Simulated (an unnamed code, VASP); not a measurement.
# Ta (211): VASP beside the unnamed code, part 3 of 3

One calculation is typed for both programs; each brings its own data sets. How far apart do they land? Of the first pair: The structure shown is the start of the unnamed-code relaxation below; VASP solves that cell, so the two are compared at the walk's first step.

VASP 6.6.1 and the unnamed code.

So far. Step 5 (unnamed code: relaxation, LDA): This is the run of step 2 again, met here at its other cell. Step 7 (Side by side): The forces differ by 12 meV/Å r.m.s., which is 31.4 % of the r.m.s. force of 0.037 eV/Å (both taken over all components). Where the cell holds vacuum, a pressure given here is an average over it and none of the material.

### 8. The unnamed code: relaxation, PBE

Level of this step: the unnamed code beside VASP: Kohn-Sham DFT, plane waves, PBE (unnamed code).

The two programs are compared at the cell with which this relaxation starts, whose forces are those of its first step.

The structure compared here is the start of the unnamed-code relaxation; VASP solves that cell, so the two are compared at the walk's first step.

File input.yaml:

```yaml
crystal:
  lattice:
    - [2.8665440865, 0.0, 0.0]
    - [0.0, 4.6810468915, 0.0]
    - [0.0, 0.0, 28.1617165729]
  atoms:
    - { symbol: Ta, position: [0.6666666667, 0.5, 0.2840735926] }
    - { symbol: Ta, position: [0.3333333333, 0.0, 0.3320572387] }
    - { symbol: Ta, position: [0.0, 0.5, 0.3800408848] }
    - { symbol: Ta, position: [0.6666666667, 0.0, 0.4280245309] }
    - { symbol: Ta, position: [0.3333333333, 0.5, 0.476008177] }
    - { symbol: Ta, position: [0.0, 0.0, 0.523991823] }
    - { symbol: Ta, position: [0.6666666667, 0.5, 0.5719754691] }
    - { symbol: Ta, position: [0.3333333333, 0.0, 0.6199591152] }
    - { symbol: Ta, position: [0.0, 0.5, 0.6679427613] }
    - { symbol: Ta, position: [0.6666666667, 0.0, 0.7159264074] }
hamiltonian:
  xc: pbe
kpoints:
  mp_grid: { grid: [12, 8, 1] }
scf:
  occupations: { method: methfessel_paxton, width: 0.1 }
  convergence: { dr2_threshold: 1.0e-09 }
efield:
  axis: 3
  dipole_correction: true
relax:
  f_tol: 0.01
  max_steps: 40
  constraints: [{ sites: [4, 5] }]
output:
  write_potential: true
  write_density: true
  volumetric_format: npy
  elf: true
```

The run is started by

```console
> dft run input.yaml --threads 2 --pin off --max-ram 4096MiB --backend cpu --events-out ev --progress --plain --runs-dir out
```

Numbers of over 12 decimals in the logs are rounded to 6 here.

The program printed:

```text
[...]
Crystal: 10 atoms, lattice volume = 377.886 Å³
Basis set: ecut = 420 eV, 7405 PW (Γ), exchange–correlation on 40×64×384 points (8 copies of the dense FFT grid, shifted against one another)
Bands: 78, of which v1, the nominal top of the filled ones, is band 65 counted from 1 (64 counted from 0)
Symmetry: 2 space group operations
[...]
- { symbol: Ta, position: [0.668959, 0.0, 0.427660] }
    - { symbol: Ta, position: [0.3333333333, 0.500000, 0.476008] }
    - { symbol: Ta, position: [0.0, 0.0, 0.523992] }
    - { symbol: Ta, position: [0.664374, 0.500000, 0.572340] }
    - { symbol: Ta, position: [0.315609, 0.0, 0.619853] }
    - { symbol: Ta, position: [0.010073, 0.500000, 0.670036] }
    - { symbol: Ta, position: [0.590606, 0.0, 0.710636] }
[key lines of the parts left out:]
SCF converged after 8 iterations
Free energy (F): -99317.950949 eV
Fermi energy:    6.948553 eV
Dipole field:    D = -0.000000 V/Å  (p = -0.000000 e·Å, saw-weighted, corrected)
Work function:   Φ+ = 3.9715 eV   Φ− = 3.9715 eV
```

Elapsed: 5.6 min, on 2 threads of Arm Neoverse V2, shared host; peak memory 1.2 GiB.

### 9. VASP: single point, PBE, start cell

The same cell, functional, mesh and smearing now go to VASP, with its own data sets.

File INCAR:

```
SYSTEM = Ta
PREC = Accurate
ENCUT = 400
EDIFF = 1E-06
NELM = 120
ISMEAR = 1
SIGMA = 0.1
LREAL = .FALSE.
ALGO = Normal
GGA = PE
NBANDS = 68
LASPH = .TRUE.
LORBIT = 11
LWAVE = .FALSE.
LCHARG = .FALSE.
ISIF = 2
LDIPOL = .TRUE.
IDIPOL = 3
DIPOL = 0.5 0.5 0.5
LVHAR = .TRUE.
GGA_COMPAT = .FALSE.
NELMDL = -8
KPAR = 2
```

File POSCAR:

```
Ta
1.0
    2.8665440865      0.0000000000      0.0000000000
    0.0000000000      4.6810468915      0.0000000000
    0.0000000000      0.0000000000     28.1617165729
Ta
10
Direct
    0.6666665303      0.4999999524      0.2840735926
    0.3333332501      0.9999999524      0.3320572443
    0.9999998105      0.4999999524      0.3800408961
    0.6666665303      0.9999999524      0.4280245478
    0.3333332501      0.4999999524      0.4760081818
    0.9999998105      0.9999999524      0.5239918335
    0.6666665303      0.4999999524      0.5719754674
    0.3333332501      0.9999999524      0.6199591192
    0.9999998105      0.4999999524      0.6679427709
    0.6666665303      0.9999999524      0.7159264226
```

File KPOINTS:

```
Automatic mesh
0
Gamma
12 8 1
0 0 0
```

Potentials, in the order of the species: Ta_pv (PBE family, release 64).

The run is started by

```console
> mpirun -np 2 vasp_std
```

The program printed:

```text
[banner, memory and clock lines left out]
running    2 mpi-ranks, on    1 nodes
[...]
LDA part: xc-table for (Slater+PW92), standard interpolation
 POSCAR, INCAR and KPOINTS ok, starting setup
[...]
entering main loop
       N       E                     dE             d eps       ncg     rms          rms(c)
DAV:   1     0.905188185798E+03    0.90519E+03   -0.56213E+04  5928   0.123E+03
DAV:   2    -0.779681232140E+02   -0.98316E+03   -0.95862E+03  5448   0.381E+02
DAV:   3    -0.121561857404E+03   -0.43594E+02   -0.41302E+02  6112   0.690E+01
DAV:   4    -0.123526489299E+03   -0.19646E+01   -0.19296E+01  6464   0.128E+01
[...]
DAV:  32    -0.113323926948E+03   -0.10813E-04   -0.61057E-07  3480   0.137E-03    0.519E-04
DAV:  33    -0.113323930361E+03   -0.34126E-05   -0.20911E-07  3272   0.946E-04    0.220E-04
DAV:  34    -0.113323931120E+03   -0.75910E-06   -0.76190E-08  3064   0.527E-04
   1 F= -.11332393E+03 E0= -.11332487E+03  d E =0.282076E-02
```

Parts of OUTCAR (step 9):

```text
  Total       -6.1175886     -5.5685671     -4.0851225      0.0000000      0.0000000     -0.9286104
  in kB      -25.9376192    -23.6098539    -17.3202806      0.0000000      0.0000000     -3.9371629
  external PRESSURE =     -22.2892512 kB  Pullay stress =       0.0000000 kB

 POSITION                                       TOTAL-FORCE (eV/Angst)
 -----------------------------------------------------------------------------------
      1.91103      2.34052      8.00000         0.298139      0.000000      1.103806
      0.95551      4.68105      9.35130        -0.308403      0.000000     -0.431097
      2.86654      2.34052     10.70260         0.029551      0.000000     -0.782434
      1.91103      4.68105     12.05391        -0.033511      0.000000      0.013562
      0.95551      2.34052     13.40521         0.109559      0.000000     -0.107602
      2.86654      4.68105     14.75651        -0.109559      0.000000      0.107602
      1.91103      2.34052     16.10781         0.033511      0.000000     -0.013562
      0.95551      4.68105     17.45911        -0.029551      0.000000      0.782434
      2.86654      2.34052     18.81042         0.308403      0.000000      0.431097
      1.91103      4.68105     20.16172        -0.298139      0.000000     -1.103806
 -----------------------------------------------------------------------------------
    total drift:                                0.000101      0.000542     -0.000098

  FREE ENERGIE OF THE ION-ELECTRON SYSTEM (eV)
  ---------------------------------------------------
  free  energy   TOTEN  =      -113.3239311200 eV

  energy  without entropy=     -113.3267518769  energy(sigma->0) =     -113.32487137

[... 1 part as in an earlier step ...]

[... 2 further parts left out ...]
[key lines of the parts left out:]
E-fermi :   0.8014
```

### 10. Differences

What differs besides the data sets and the points named for the pairs above, as far as they apply: the data sets hold 130 valence electrons in the unnamed code (on its default PAW (the set named soft_2) files) and 110 in VASP. Total energies have different zeros and are not compared.

Forces (eV/Å; atoms numbered as in POSCAR):

```
atom        unnamed x, y, z           VASP x, y, z
 Ta1    0.300, 0.000, 1.103    0.298, 0.000, 1.104
 Ta2  -0.314, 0.000, -0.425  -0.308, 0.000, -0.431
 Ta3   0.033, 0.000, -0.775   0.030, 0.000, -0.782
 Ta4   -0.032, 0.000, 0.016   -0.034, 0.000, 0.014
 Ta5   0.109, 0.000, -0.108   0.110, 0.000, -0.108
 Ta6   -0.109, 0.000, 0.108   -0.110, 0.000, 0.108
 Ta7   0.032, 0.000, -0.016   0.034, 0.000, -0.014
 Ta8   -0.033, 0.000, 0.775   -0.030, 0.000, 0.782
 Ta9    0.314, 0.000, 0.425    0.308, 0.000, 0.431
Ta10  -0.300, 0.000, -1.103  -0.298, 0.000, -1.104
```

The forces differ by 3.1 meV/Å r.m.s., which is 0.8 % of the r.m.s. force of 0.385 eV/Å (both taken over all components). Where the cell holds vacuum, a pressure given here is an average over it and none of the material.

### 11. Results

- r.m.s. force difference (single point, LDA, start cell, pair 1): 2.4 % of the r.m.s. force
- r.m.s. force difference (single point, LDA, relaxed atoms in a fixed cell, pair 2): 12 meV/Å
- r.m.s. force difference (single point, PBE, start cell): 0.82 % of the r.m.s. force

What this shows: The r.m.s. force difference is 12 meV/Å (single point, LDA, relaxed atoms in a fixed cell, pair 2), at about the 12 meV/Å picked in this series as the mark of a large difference. The data sets hold unlike numbers of valence electrons (130 in the unnamed code and 110 in VASP), so part of the differences may come from the potentials. 1 further pair of this series is not shown here. Such differences can come from data sets, numerical settings and the points named under the comparisons, not from the functional's error against experiment.

[Lines on the potential files, build, host, timing and source positions are cut from VASP's logs without a mark.]

[Logs are printed without paths, hosts, clocks, repeated set-up lines and the standing remarks that a program may print on its own settings, such as how far it seeks lower states.]

[Hosts, paths, dates, database ids (printed as entryN), source tags and the programs' standing remarks are cut or masked in the printed files.]

[VASP runs that did not converge can be left out without a line of their own.]
